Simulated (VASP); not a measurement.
Input for VASP

KPOINTS:
```
Automatic mesh
0
Gamma
7 7 7
0 0 0
```

**POSCAR**
```
BAs
1
    0.0000000000     2.3900000000     2.3900000000
    2.3900000000     0.0000000000     2.3900000000
    2.3900000000     2.3900000000     0.0000000000
B As
1 1
Direct
 -0.0146443515   0.0146443515   0.0355648536
  0.2500000000   0.2500000000   0.2500000000
```

### INCAR
```
SYSTEM = BAs
PREC = Accurate
ENCUT = 520
EDIFF = 1E-6
NELM = 100
ALGO = Normal
LREAL = .FALSE.
LASPH = .TRUE.
ISMEAR = 0
SIGMA = 0.05
GGA = PE
LMAXMIX = 4
LWAVE = .FALSE.
LCHARG = .FALSE.
ISIF = 3
IBRION = 1
NSW = 40
EDIFFG = -0.01
POTIM = 3.0
```

POTCAR, in this order: B As (PBE.64 set). Program: vasp_std.

The run wrote:

**standard output**
```
...
DAV:   6     0.147198347244E+02    0.56050E+00   -0.20102E+00  2760   0.308E+00    0.614E+00
DAV:   7     0.151998278412E+02    0.47999E+00   -0.51607E-01  3488   0.281E+00    0.203E+00
DAV:   8     0.152397434401E+02    0.39916E-01   -0.26063E-01  4240   0.173E+00    0.162E+00
DAV:   9     0.151340859982E+02   -0.10566E+00   -0.53379E-01  2808   0.190E+00    0.595E-01
DAV:  10     0.151283378761E+02   -0.57481E-02   -0.12834E-01  3056   0.842E-01    0.176E-01
DAV:  11     0.151150191750E+02   -0.13319E-01   -0.34948E-03  2840   0.266E-01    0.125E-01
DAV:  12     0.151062718937E+02   -0.87473E-02   -0.29424E-03  2752   0.230E-01    0.288E-02
DAV:  13     0.151045699678E+02   -0.17019E-02   -0.80666E-04  3744   0.993E-02    0.186E-02
DAV:  14     0.151043547925E+02   -0.21518E-03   -0.16526E-04  3032   0.432E-02    0.565E-03
DAV:  15     0.151042840985E+02   -0.70694E-04   -0.13163E-05  3664   0.158E-02    0.338E-03
DAV:  16     0.151042626255E+02   -0.21473E-04   -0.69561E-06  2840   0.113E-02    0.108E-03
DAV:  17     0.151042613649E+02   -0.12607E-05   -0.33867E-07  3840   0.270E-03    0.662E-04
DAV:  18     0.151042610288E+02   -0.33603E-06   -0.11510E-07  2272   0.121E-03
  20 F= 0.15104261E+02 E0= 0.15104261E+02  d E =-.381924E+03
 bond charge predicted
       N       E                     dE             d eps       ncg     rms          rms(c)
DAV:   1    -0.144760795516E+03   -0.15987E+03   -0.81439E+02  2752   0.796E+01    0.338E+01
DAV:   2    -0.891694307349E+00    0.14387E+03   -0.74202E+01  4160   0.119E+01    0.127E+01
DAV:   3     0.579540148929E+02    0.58846E+02   -0.12776E+02  5504   0.182E+01    0.672E+00
DAV:   4     0.764222547171E+02    0.18468E+02   -0.90379E+01  5504   0.124E+01    0.288E+00
DAV:   5     0.799434587845E+02    0.35212E+01   -0.23049E-01  5416   0.193E+00    0.204E+00
DAV:   6     0.855225207377E+02    0.55791E+01   -0.65956E-01  3832   0.318E+00    0.117E+00
DAV:   7     0.857995286068E+02    0.27701E+00   -0.31548E-01  4944   0.208E+00    0.469E-01
DAV:   8     0.858499264888E+02    0.50398E-01   -0.87571E-02  4592   0.104E+00    0.367E-01
DAV:   9     0.857114981700E+02   -0.13843E+00   -0.47091E-02  3664   0.843E-01    0.153E-01
DAV:  10     0.856491961876E+02   -0.62302E-01   -0.15623E-02  5360   0.446E-01    0.526E-02
DAV:  11     0.856322958395E+02   -0.16900E-01   -0.47896E-03  5456   0.260E-01    0.423E-02
DAV:  12     0.856189139788E+02   -0.13382E-01   -0.32386E-03  4320   0.202E-01    0.211E-02
DAV:  13     0.856156462179E+02   -0.32678E-02   -0.34574E-04  5312   0.706E-02    0.704E-03
DAV:  14     0.856142062287E+02   -0.14400E-02   -0.18617E-04  4904   0.524E-02    0.663E-03
DAV:  15     0.856137934257E+02   -0.41280E-03   -0.63137E-05  5472   0.322E-02    0.348E-03
DAV:  16     0.856137331389E+02   -0.60287E-04   -0.63098E-06  5456   0.106E-02    0.774E-04
DAV:  17     0.856137214689E+02   -0.11670E-04   -0.12878E-06  5496   0.476E-03    0.817E-04
DAV:  18     0.856137160666E+02   -0.54023E-05   -0.98521E-07  5464   0.436E-03    0.224E-04
DAV:  19     0.856137157070E+02   -0.35958E-06   -0.50099E-08  5496   0.959E-04
  21 F= 0.85613716E+02 E0= 0.85613716E+02  d E =0.705095E+02
 bond charge predicted

 -----------------------------------------------------------------------------
|                                                                             |
|     EEEEEEE  RRRRRR   RRRRRR   OOOOOOO  RRRRRR      ###     ###     ###     |
|     E        R     R  R     R  O     O  R     R     ###     ###     ###     |
|     E        R     R  R     R  O     O  R     R     ###     ###     ###     |
|     EEEEE    RRRRRR   RRRRRR   O     O  RRRRRR       #       #       #      |
|     E        R   R    R   R    O     O  R   R                               |
|     E        R    R   R    R   O     O  R    R      ###     ###     ###     |
|     EEEEEEE  R     R  R     R  OOOOOOO  R     R     ###     ###     ###     |
|                                                                             |
|     Orbital orthonormalization failed in the inversion of matrix            |
|     LAPACK: Routine ZPOTRF failed! kpoint: 1 spin: 1                        |
|                                                                             |
|     Possible solutions for this issue are:                                  |
|     - Please check whether the atoms are too close to each other.           |
|     - Decreasing POTIM might help during relaxations or MDs.                |
|     - Deleting CHGCAR or WAVECAR if incompatible with the structure.        |
|     - Try calculating without symmetrizing (ISYM = 0 or ISYM = -1).         |
|                                                                             |
|       ---->  I REFUSE TO CONTINUE WITH THIS SICK JOB ... BYE!!! <----       |
|                                                                             |
 -----------------------------------------------------------------------------
```

Problem. Read the log: what went wrong, and how is it fixed?

Solution. The cause: POTIM is too large for the ionic optimiser. VASP stops with an error: Orbital orthonormalization failed in the inversion of matrix LAPACK: Routine ZPOTRF failed! kpoint: 1 spin: 1 Possible solutions for this issue are: - Please check whether the atoms are too close to each other. - Decreasing POTIM might help during relaxations or MDs. - Deleting CHGCAR or WAVECAR if incompatible with the structure. - Try calculating without symmetrizing (ISYM = 0 or ISYM = -1). ----> I REFUSE TO CONTINUE WITH THIS SICK JOB ... BYE!!! <---- To mend it, set IBRION = 2, remove POTIM.

The mended run (PBE GGA, plane waves, VASP's PBE PAW potentials (set 64)) converges, and its OSZICAR ends with
```
  10 F= -.11407073E+02 E0= -.11407073E+02  d E =-.199597E-04
```

The compound is BAs in the zinc blende structure. In the starting cell atoms are displaced from their ideal sites.
